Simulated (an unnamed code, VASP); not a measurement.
# BeInH3: VASP beside the unnamed code, part 2 of 2

Wanted: the spread between two codes on one cell, functional and k mesh. The cell is generated by rule, not measured, and may not be a known phase. The cell is taken from a series of runs on this material, whose earlier steps may have relaxed, scaled, displaced or heated it; both programs get it as it stands.

VASP 6.6.1 and the unnamed code.

So far: Set-up; VASP: zone-centre phonons, LDA.

The structure was built from a prototype and need not be the compound's stable phase.

## (3) the unnamed code: zone-centre phonons, LDA

Level of this step: the unnamed code beside VASP: Kohn-Sham DFT, plane waves, LDA (unnamed code).

The unnamed code runs on its PAW soft_1 files.

The same cell, functional (in two slightly different forms), mesh and smearing now go to the unnamed code, which takes its cutoff from its data sets.

input.yaml reads:

```yaml
crystal:
  lattice:
    - [3.5304351694, 0.0, 0.0]
    - [0.0, 3.5304351694, 0.0]
    - [0.0, 0.0, 3.5304351694]
  atoms:
    - { symbol: In, position: [0.0, 0.0, 0.0] }
    - { symbol: Be, position: [0.5, 0.5, 0.5] }
    - { symbol: H, position: [0.5, 0.5, 0.0] }
    - { symbol: H, position: [0.5, 0.0, 0.5] }
    - { symbol: H, position: [0.0, 0.5, 0.5] }
kpoints:
  mp_grid: { grid: [12, 12, 12] }
hamiltonian:
  xc: lda
  pseudopotentials: { kind: paw, paw: { folder: soft_1 }, xc_functional: pbe }
scf:
  occupations: { method: methfessel_paxton, width: 0.2 }
output:
  eigenvalues: true
phonons:
  method: dfpt
```

The run is started by

```console
dft run input.yaml --threads 4 --pin off --max-ram 16384MiB --backend cpu --events-out ev --progress --plain --runs-dir out
```

Numbers of over 12 decimals in the logs are rounded to 6 here.

The log of the run:

```text
zone centre: on kpoints.mp_grid the ground state, and the responses unless they are solved on pairs of k-points, stand on 343 of the mesh's 1728 k-points, reduced under 8 symmetry operations, with k and −k counted as one. Each operation leaves every solved displacement unchanged or reverses it
Engine: dft, aarch64-unknown-linux-gnu
Pseudopotentials: kind: paw
Pseudopotential: In, paw, valence charge 13, recommended cutoff 420 eV (normal), soft_1/In.paw
Pseudopotential: Be, paw, valence charge 2, recommended cutoff 420 eV (normal), soft_1/Be.paw
Pseudopotential: H, paw, valence charge 1, recommended cutoff 420 eV (normal), soft_1/H.paw
Functional definition: SPW92
  exchange = slater_x
  correlation = pw_c
Crystal: 5 atoms, lattice volume = 44.003 Å³
Basis set: ecut = 420 eV, 847 PW (Γ), exchange–correlation on 48×48×48 points (8 copies of the dense FFT grid, shifted against one another)
Bands: 14, of which v1, the nominal top of the filled ones, is band 9 counted from 1 (8 counted from 0)
Symmetry: 48 space group operations
k-points: 343 of 1728 (irreducible under 8 space group operations)
Non-local potential: In, projectors of the file, l = 0: 2, l = 1: 2, l = 2: 2, l = 3: 1
Non-local potential: Be, projectors of the file, l = 0: 2, l = 1: 2, l = 2: 1
Non-local potential: H, projectors of the file, l = 0: 2, l = 1: 1
PAW form: soft (Blöchl's): semilocal exchange-correlation on the pseudo side does not see the compensation charge
PAW frozen core: In, regenerated for the run's functional, and the local potential with it (the file was generated under x = pbe(κ = 0.804, μ = 0.219515), c = pbe(β = 0.066725))
PAW frozen core: Be, regenerated for the run's functional, and the local potential with it (the file was generated under x = pbe(κ = 0.804, μ = 0.219515), c = pbe(β = 0.066725))
PAW one-centre angular grid: In, 590 points (default); XC on 64 Gauss nodes
PAW one-centre angular grid: Be, 110 points (default); XC on 64 Gauss nodes
PAW one-centre angular grid: H, 110 points (default); XC on 64 Gauss nodes
Initial density: superposition of atomic densities (chi_scale 0.1, normalization cell, long waves kept (reshape's long-wave potential 0.00 eV rms))
Initial wavefunctions: pseudopotential atomic-orbital guess
Functional: x = slater, c = lda
SCF iter   1: F=—  HF=-5590.870507 eV  |F-HF|=—  |Δ(HF+E_count)|=         —  Δρ=4.95e-2  dr2=1.29e0  ethr=3.10e-3  ⟨swp⟩=5.2  Hψ=27734  notcnv=0
preconditioner: auto → none  [metal: Δε(μ)=0.082 eV  Ē_g=13.835 eV  σ=0.200 eV  W_gap=0.33  n_scr=6 (ndim 8)  ℏωp=23.7 eV  f_vac=0.000  D(μ)=0.63/eV (n_scr^D=0)  sad-step TF]
SCF iter   2: F=—  HF=-5590.524388 eV  |F-HF|=—  |Δ(HF+E_count)|=   3.46e-1  S|Δr|=    0.00e0  Δρ=2.66e-2  dr2=4.32e-1  ethr=3.10e-3  ⟨swp⟩=2.0  Hψ=8786  notcnv=0  defer=232
SCF iter   3: F=—  HF=-5590.350486 eV  |F-HF|=—  |Δ(HF+E_count)|=   1.74e-1  S|Δr|=    0.00e0  Δρ=3.82e-3  dr2=4.48e-3  ethr=2.40e-3  ⟨swp⟩=2.0  Hψ=7278  notcnv=0  defer=232
SCF iter   4: F=—  HF=-5590.348991 eV  |F-HF|=—  |Δ(HF+E_count)|=   1.50e-3  S|Δr|=    0.00e0  Δρ=1.09e-3  dr2=1.91e-4  ethr=2.49e-5  ⟨swp⟩=2.1  Hψ=9536  notcnv=0  defer=233
SCF iter   5: F=—  HF=-5590.348997 eV  |F-HF|=—  |Δ(HF+E_count)|=   6.02e-6  S|Δr|=    0.00e0  Δρ=1.68e-4  dr2=1.24e-5  ethr=1.06e-6  ⟨swp⟩=2.0  Hψ=7516  notcnv=0  defer=233
SCF iter   6: F=—  HF=-5590.348995 eV  |F-HF|=—  |Δ(HF+E_count)|=   2.01e-6  S|Δr|=    0.00e0  Δρ=2.86e-5  dr2=1.50e-7  ethr=6.87e-8  ⟨swp⟩=2.5  Hψ=7510  notcnv=0  defer=233
SCF iter   7: F=—  HF=-5590.348995 eV  |F-HF|=—  |Δ(HF+E_count)|=   2.76e-7  S|Δr|=    0.00e0  Δρ=4.04e-6  dr2=4.02e-9  ethr=8.35e-10  ⟨swp⟩=2.1  Hψ=7616  notcnv=0  defer=233
SCF iter   8: F=—  HF=-5590.348995 eV  |F-HF|=—  |Δ(HF+E_count)|=  8.70e-10  S|Δr|=    0.00e0  Δρ=2.22e-7  dr2=1.47e-11  ethr=2.24e-11  ⟨swp⟩=2.7  Hψ=6110  notcnv=0  defer=233
SCF iter   9: F=-5590.348995 eV  HF=-5590.348995 eV  |F-HF|=3.64e-12  |Δ(HF+E_count)|=  1.64e-11  S|Δr|=    0.00e0  Δρ=5.27e-9  dr2=4.23e-15  ethr=1.00e-12  ⟨swp⟩=8.6  Hψ=22178  notcnv=0
SCF 1 converged in 9 iterations: F = -5590.348995 eV  dr2 = 4.23e-15
  greatest PAW one-centre occupation: 0.984 electrons in one spin orbital (limit 2), on the In atom at site 0 (counted from 0), in its partial waves of l = 2
DFPT response loops at Γ: preconditioner auto → Kerker (q_TF=auto, 2.351 Å⁻¹) (partly filled bands, converged f_vac=0.000); β = 1.00, the filter's whole step (`scf.mixing.beta` (0.50) is not read by the response loops under this deck's `scf.mixing.preconditioner`; to damp them name `kerker` or `kerker_dos`, under which they read `scf.mixing.beta`, and type it under 1.00, their step now; both keys bind the ground state too); Broyden in place of MSR1
SCF converged after 9 iterations
Stability not checked: this state was not tested for a lower state beside it, because cold or Methfessel-Paxton smearing, or corrected tetrahedra, fill the levels in a way that the test cannot read (fill_not_monotonic; see scf.lower_state_search)
Free energy (F): -5590.348995 eV
Harris-Foulkes:  -5590.348995 eV  (|F-HF|=3.64e-12)
Internal energy: -5590.350273 eV  (E = F + TS)
E sigma→0 (E₀):  -5590.349315 eV
Entropy (-TS):   0.001279 eV (0.256 meV/atom)
Fermi energy:    8.216798 eV
--- Per-component energies (eV) ---
  E_band       = -36.824381
  E_kinetic    = 274.766111
  E_local      = -1144.873528  (includes V_loc(G=0)·N_el)
  E_nonlocal   = 335.666084
  E_hartree    = 459.238302
  E_xc         = -189.754201
  E_vxc        = -146.919895  (∫ρ·V_xc dr)
  E_paw        = -4120.142727  (= ΣΔE_a)
  E_vpaw       = -273.937327  (= ΣTr[D̂ρ^β])
  E_aug_tail   = -0.002430  (compensation charges beyond the density's cutoff)
  E_ewald      = -1205.562707
  E_core_change = 0.314822  (= ΣΔE_core)
  E_smearing   = 0.001279  (= −TS)
  E_closure    = 0.000000  (closes the sum)
  Σ components = -5590.348995   (vs F -5590.348995, Δ=0.00e0)
--- Band table (eV; the first three rows and the last of 343) ---
  k-point 0: bands = [... 5 lower, -3.3772, 6.6911, 6.6911, 8.6743, 8.6743, 8.6743, 9.2960, 17.7297, ... 1 higher]
  k-point 1: bands = [... 5 lower, -3.2970, 5.8752, 6.7033, 8.6243, 8.7653, 8.7653, 10.2880, 17.2408, ... 1 higher]
  k-point 2: bands = [... 5 lower, -3.0553, 4.4816, 6.7372, 8.6727, 9.0346, 9.0346, 12.0029, 16.2862, ... 1 higher]
  k-point 342: bands = [... 5 lower, 3.4509, 3.4509, 3.4509, 6.5500, 7.4334, 7.5412, 7.5412, 7.5412, ... 1 higher]
--- Phonons (Γ-DFPT): 4 representative perturbations + reference, on 343 of 1728 k-points (Σ response iterations 12) ---
  k mesh reduced under 8 symmetry operations, with k and −k counted as one. Each operation leaves every solved displacement unchanged or reverses it
  ASR residual: 1.014e-5 → 0.000e0 eV/Å²; symmetrization residual: 1.548e-6 eV/Å²
  ASR residual per site (eV/Å²): 1.01e-5 1.01e-6 4.06e-6 4.06e-6 4.06e-6
  Γ frequencies (cm⁻¹): -598.77 -598.77 -598.77 0.00 0.00 0.00 184.23 184.23 184.23 745.73 745.73 745.73 860.49 860.49 860.49
  non-analytic LO–TO correction: not included (Born effective charges unavailable; polar crystals: no LO–TO splitting at Γ)
```

It took 18 s on 4 threads of Arm Neoverse V1, shared host; peak memory 0.9 GiB.

## (4) Comparison

Known differences besides the potentials themselves: the cutoff is 420 eV in the unnamed code and 600 eV in VASP; VASP's log shows a relativistic correction to its local exchange, the unnamed code's none. Total energies have different zeros and are not compared.

The two programs side by side:

```csv
quantity,unnamed code,VASP,difference
"optical mode 1 to 3 (imaginary, printed as negative) (cm⁻¹)",-598.8,-600.8,+2.0
optical mode 4 to 6 (cm⁻¹),184.2,185.8,-0.83 %
optical mode 7 to 9 (cm⁻¹),745.7,748.2,-0.33 %
optical mode 10 to 12 (cm⁻¹),860.5,864.3,-0.44 %
```

Modes are paired by rising frequency, not by their patterns, so a pair may set unlike modes beside each other; they are those without the splitting of longitudinal modes.

## (5) Outcome

| Property | Result |
| --- | --- |
| r.m.s. difference of the optical zone-centre modes, each program's sorted by frequency (zone-centre phonons, LDA) | 2.6 cm⁻¹ |
| difference in optical mode 4 to 6 (zone-centre phonons, LDA) | -0.8 % |

What this shows: The r.m.s. difference of the optical zone-centre modes, each program's sorted by frequency is 2.6 cm⁻¹ (zone-centre phonons, LDA). Among the rows given in per cent, the largest difference of the zone-centre phonons, LDA pair is in optical mode 4 to 6, -0.8 %. How closely two codes agree says nothing of how well the functional describes the real material.

[Lines on the potential files, build, host, timing and source positions are cut from VASP's logs without a mark.]

[Logs are printed without paths, hosts, clocks, repeated set-up lines and the standing remarks that a program may print on its own settings, such as how far it seeks lower states.]

[Hosts, paths, dates, database ids (printed as entryN), source tags and the programs' standing remarks are cut or masked in the printed files.]

[VASP runs that did not converge can be left out without a line of their own.]
